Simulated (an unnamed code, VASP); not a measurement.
## Cross-check of Sc2CCl2 between VASP and the unnamed code

Wanted: the spread between two codes on one cell, functional and k mesh. The cell is taken from a series of runs on this material, whose earlier steps may have relaxed, scaled, displaced or heated it; both programs get it as it stands.

Method: plane waves, with VASP 6.6.1 beside it; PBE, in the unnamed code.

## 1. Starting point

The cell holds 5 atoms: 1 C, 2 Sc and 2 Cl. Cell: a = 3.413 Å, b = 3.413 Å, c = 34.800 Å, α = 90.0°, β = 90.0°, γ = 120.0°. Vacuum lies along c.

## 2. The unnamed code: G0W0 gap, PBE

The unnamed code runs on its default PAW (the set named soft_2) files.

Quasiparticle shifts depend on high empty states and on the cores, so they are the hardest test of two PAW sets.

Input file input.yaml:

```yaml
crystal:
  lattice:
    - [3.4132075338, 0.0, 0.0]
    - [-1.7066037669, 2.9559244326, 0.0]
    - [0.0, 0.0, 34.8]
  atoms:
    - { symbol: C, position: [0.0, 0.0, 0.5] }
    - { symbol: Sc, position: [0.3333333333, 0.6666666667, 0.5352282527] }
    - { symbol: Sc, position: [0.6666666667, 0.3333333333, 0.4647717473] }
    - { symbol: Cl, position: [0.6666666667, 0.3333333333, 0.5832261674] }
    - { symbol: Cl, position: [0.3333333333, 0.6666666667, 0.4167738326] }
  periodic: [true, true, false]
kpoints:
  mp_grid: { grid: [6, 6, 1] }
hamiltonian:
  xc: pbe
scf:
  occupations: { method: fixed }
  convergence: { dr2_threshold: 1.0e-10 }
gw:
  n_empty_bands: 517
  ecut_chi: 75.0
  qp_bands: [v2, c2]
  qp_kpoints: band_edges
  screening: { model: contour_deformation }
```

The run is started by

```sh
$ dft run input.yaml --threads 4 --pin off --max-ram 17510MiB --backend cpu --events-out ev --progress --plain --runs-dir out
```

Numbers of over 12 decimals in the logs are rounded to 6 here.

The log of the run:

```text
Engine: dft, aarch64-unknown-linux-gnu
Pseudopotentials: kind: paw
Pseudopotential: C, paw, valence charge 4, recommended cutoff 420 eV (normal), C.paw
Pseudopotential: Sc, paw, valence charge 11, recommended cutoff 420 eV (normal), Sc.paw
Pseudopotential: Cl, paw, valence charge 7, recommended cutoff 420 eV (normal), Cl.paw
Functional definition: PBE
  parameter kappa = 0.804
  parameter beta = 0.066725
  exchange = pbe_x(kappa = kappa, mu = beta*pi^2/3)
  correlation = pbe_c(beta = beta)
Crystal: 5 atoms, lattice volume = 351.104 Å³
Basis set: ecut = 420 eV, 6873 PW (Γ)
Bands: 25, of which v1, the nominal top of the filled ones, is band 20 counted from 1 (19 counted from 0)
Symmetry: 12 space group operations
Space group: P-3m1 (ITA 164), of the structure as read, at distance tolerance 7.1e-5 Å
k-points: 7 of 36
Non-local potential: C, projectors of the file, l = 0: 2, l = 1: 2, l = 2: 1
Non-local potential: Sc, projectors of the file, l = 0: 3, l = 1: 2, l = 2: 3, l = 3: 1
Non-local potential: Cl, projectors of the file, l = 0: 2, l = 1: 2, l = 2: 2
PAW form: soft (Blöchl's): semilocal exchange-correlation on the pseudo side does not see the compensation charge
PAW one-centre angular grid: C, 110 points (default); XC on 64 Gauss nodes
PAW one-centre angular grid: Sc, 590 points (default); XC on 64 Gauss nodes
PAW one-centre angular grid: Cl, 110 points (default); XC on 64 Gauss nodes
Initial density: superposition of atomic densities (neutral atoms: chi_scale 0, normalization atom), corrected by the library's trained network
Initial wavefunctions: pseudopotential atomic-orbital guess
Functional: x = pbe(κ = 0.804, μ = 0.219515), c = pbe(β = 0.066725)
SCF iter   1: F=—  HF=-6689.346703 eV  |F-HF|=—  |Δ(HF+E_count)|=         —  Δρ=1.83e-3  dr2=4.26e-2  ethr=1.77e-3  ⟨swp⟩=6.6  Hψ=917  notcnv=0  defer=18
preconditioner: auto → Resta (q_TF=auto, 1.900 Å⁻¹)  ε∞=2.3  [insulator: Δε(μ)=0.883 eV  Ē_g=8.603 eV  n_scr=20 (ndim 8)  ℏωp=9.7 eV  f_vac=0.734  ε∞_Penn≈2.3  vacuum switching on, ρ_ref=5.4e-3 e/Å³]
SCF iter   2: F=—  HF=-6689.339463 eV  |F-HF|=—  |Δ(HF+E_count)|=   7.24e-3  Δρ=1.09e-3  dr2=6.71e-3  ethr=1.07e-4  ⟨swp⟩=3.3  Hψ=376  notcnv=0  defer=20
SCF iter   3: F=—  HF=-6689.338603 eV  |F-HF|=—  |Δ(HF+E_count)|=   8.59e-4  Δρ=4.32e-4  dr2=1.06e-3  ethr=1.68e-5  ⟨swp⟩=2.9  Hψ=301  notcnv=0  defer=20
SCF iter   4: F=—  HF=-6689.338604 eV  |F-HF|=—  |Δ(HF+E_count)|=   9.58e-7  Δρ=2.01e-4  dr2=2.54e-4  ethr=2.66e-6  ⟨swp⟩=3.0  Hψ=328  notcnv=0  defer=20
SCF iter   5: F=—  HF=-6689.338621 eV  |F-HF|=—  |Δ(HF+E_count)|=   1.72e-5  Δρ=5.82e-5  dr2=1.66e-5  ethr=6.35e-7  ⟨swp⟩=2.6  Hψ=272  notcnv=0  defer=20
SCF iter   6: F=—  HF=-6689.338621 eV  |F-HF|=—  |Δ(HF+E_count)|=   3.83e-7  Δρ=1.49e-5  dr2=1.12e-6  ethr=4.15e-8  ⟨swp⟩=3.3  Hψ=383  notcnv=0  defer=20
SCF iter   7: F=—  HF=-6689.338621 eV  |F-HF|=—  |Δ(HF+E_count)|=   2.75e-7  Δρ=4.95e-6  dr2=9.20e-8  ethr=2.81e-9  ⟨swp⟩=3.3  Hψ=412  notcnv=0  defer=17
SCF iter   8: F=—  HF=-6689.338621 eV  |F-HF|=—  |Δ(HF+E_count)|=   2.04e-8  Δρ=1.05e-6  dr2=2.84e-9  ethr=2.30e-10  ⟨swp⟩=3.6  Hψ=372  notcnv=0  defer=17
SCF iter   9: F=—  HF=-6689.338621 eV  |F-HF|=—  |Δ(HF+E_count)|=   3.38e-9  Δρ=1.86e-7  dr2=1.54e-10  ethr=7.09e-12  ⟨swp⟩=3.0  Hψ=364  notcnv=0  defer=17
SCF iter  10: F=-6689.338621 eV  HF=-6689.338621 eV  |F-HF|=5.09e-11  |Δ(HF+E_count)|=  2.36e-11  Δρ=4.27e-8  dr2=5.54e-12  ethr=1.00e-12  ⟨swp⟩=15.4  Hψ=806  notcnv=0
SCF 1 converged in 10 iterations: F = -6689.338621 eV  dr2 = 5.54e-12
  greatest PAW one-centre occupation: 0.998 electrons in one spin orbital (limit 2), on the Sc atom at site 2 (counted from 0), in its partial waves of l = 0
NSCF: frozen V_eff on 7 k-points
G₀W₀ screening: q 1/7
[... further progress lines ...]
SCF converged after 10 iterations
Free energy (F): -6689.338621 eV
Harris-Foulkes:  -6689.338621 eV  (|F-HF|=5.09e-11)
Internal energy: -6689.338621 eV  (E = F + TS)
E sigma→0 (E₀):  -6689.338621 eV
Fermi energy:    -5.947818 eV
--- Per-component energies (eV) ---
  E_band       = -879.834157
  E_kinetic    = 936.800127
  E_local      = -93854.243987  (includes V_loc(G=0)·N_el)
  E_nonlocal   = 244.605299
  E_hartree    = 46294.703670
  E_xc         = -474.744347
  E_vxc        = -566.993454  (∫ρ·V_xc dr)
  E_paw        = -3326.751871  (= ΣΔE_a)
  E_vpaw       = -229.409472  (= ΣTr[D̂ρ^β])
  E_aug_tail   = 0.000206  (compensation charges beyond the density's cutoff)
  E_ewald      = 43490.292283
  E_smearing   = -0.000000  (= −TS)
  E_closure    = -0.000000  (closes the sum)
  Σ components = -6689.338621   (vs F -6689.338621, Δ=0.00e0)
--- Band table (eV; the first three rows and the last of 7) ---
  k-point 0: bands = [... 16 lower, -8.1773, -6.8893, -5.9478, -5.9478, -3.4364, -3.4364, -3.1858, -2.0538, ... 1 higher]
  k-point 1: bands = [... 16 lower, -8.3305, -6.8005, -6.6321, -6.1223, -3.9405, -3.0234, -2.9200, -2.1736, ... 1 higher]
  k-point 2: bands = [... 16 lower, -8.6192, -7.3898, -6.7363, -6.2350, -4.7547, -2.2893, -2.1893, -1.9807, ... 1 higher]
  k-point 6: bands = [... 16 lower, -9.4079, -7.4541, -7.4541, -6.5185, -2.9432, -2.6199, -2.6199, -1.6036, ... 1 higher]
--- G₀W₀: contour deformation, 7 samples at zero and on the imaginary axis and 2 off it, 36 q-points, 517 empty bands' worth ---
  eigenvalues of the whole cell's RPA ε∞ on this k-mesh (on a slab, of 1 + 4πα/V) = 1.1918, 3.6705, 3.6705; static W/v taken at q = 0 is 0.463954
  gw.qp_kpoints: band_edges: 7 of 7 stored k-points solved, in 1 pass; an edge of the gap read off the rows below is read off those points alone
  `?` marks the rows in doubt; gw_qp.tsv's column doubts and the gw_qp event give each row's grounds
    ik  band        ε_KS         Σx   Σc(E_QP)       V_xc       Z   E_QP_lin       E_QP  E_QP is
     0    19     -5.9478   -17.6715     1.4606   -16.1349  0.6830    -6.0242    -6.0239  root
     0    20     -5.9478   -17.6715     1.4606   -16.1349  0.6830    -6.0242    -6.0239  root
     0    21     -3.4364    -9.9949    -6.2702   -17.3131  0.6615    -2.2344    -2.3884  root ?
     0    22     -3.4364    -9.9949    -6.2702   -17.3131  0.6615    -2.2344    -2.3884  root ?
     1    19     -6.6321   -16.9872     1.7021   -15.1476  0.6702    -6.7709    -6.7696  root
     1    20     -6.1223   -17.3297     1.4441   -15.8364  0.6782    -6.1718    -6.1716  root
     1    21     -3.9405    -9.6791    -5.6500   -16.2898  0.6752    -2.8623    -2.9798  root ?
     1    22     -3.0234   -10.2248    -6.5487   -17.8176  0.6462    -1.8178    -1.9793  root ?
     2    19     -6.7363   -16.9197     1.8583   -14.8644  0.6704    -6.9362    -6.9333  root
     2    20     -6.2350   -17.3330     1.5903   -15.6819  0.6751    -6.2960    -6.2958  root
     2    21     -4.7547    -9.3987    -5.0196   -15.2648  0.6912    -3.7958    -3.9081  root ?
     2    22     -2.2893   -10.2776    -6.4613   -17.7778  0.6438    -1.1074    -1.2504  root ?
     3    19     -6.6428   -16.7439     1.8717   -14.6897  0.6701    -6.8276    -6.8252  root
     3    20     -6.2349   -17.4453     1.6711   -15.6934  0.6756    -6.3160    -6.3156  root
     3    21     -5.0890    -9.3682    -4.7742   -14.9593  0.6955    -4.1739    -4.2721  root
     3    22     -2.0739   -10.0176    -6.4549   -17.5138  0.6549    -0.8716    -1.0326  root ?
     4    19     -6.7630   -17.1031     1.9004   -15.0077  0.6697    -6.9608    -6.9580  root
     4    20     -6.4986   -16.8657     1.5146   -15.2820  0.6708    -6.5680    -6.5677  root
     4    21     -3.8526   -10.0494    -5.3237   -16.2948  0.6733    -2.8247    -2.9310  root ?
     4    22     -3.4396    -9.9897    -5.9686   -16.9542  0.6614    -2.3209    -2.4436  root ?
     5    19     -6.8225   -16.8320     1.7685   -14.9465  0.6628    -6.9404    -6.9394  root
     5    20     -6.6258   -16.8967     1.8865   -14.8441  0.6694    -6.7939    -6.7919  root
     5    21     -4.1134   -10.0839    -5.1141   -16.0901  0.6783    -3.1211    -3.2213  root ?
     5    22     -2.6259   -10.2697    -6.4187   -17.7125  0.6364    -1.4857    -1.6019  root ?
     6    19     -7.4541   -17.2449     2.4383   -14.5706  0.6433    -7.6953    -7.6900  root
     6    20     -6.5185   -17.0526     1.8992   -15.0050  0.6702    -6.6684    -6.6669  root
     6    21     -2.9432   -10.0548    -6.2637   -17.3087  0.6483    -1.8254    -1.9531  root ?
     6    22     -2.6199   -10.3889    -6.3216   -17.7347  0.6359    -1.4915    -1.5958  root ?
```

It took 3.6 min on 4 threads of Arm Neoverse V1, shared host; peak memory 3.3 GiB.

In the SCF lines HF is the Harris–Foulkes energy and dr2 the Hartree energy of the density residual, in eV; the loop may stop once dr2 is under the threshold and the program's other checks hold. Hψ counts applications of the Hamiltonian.

(Continued in part 2 of 2.)

[Lines on the potential files, build, host, timing and source positions are cut from VASP's logs without a mark.]

[Logs are printed without paths, hosts, clocks, repeated set-up lines and the standing remarks that a program may print on its own settings, such as how far it seeks lower states.]

[Hosts, paths, dates, database ids (printed as entryN), source tags and the programs' standing remarks are cut or masked in the printed files.]

[VASP runs that did not converge can be left out without a line of their own.]
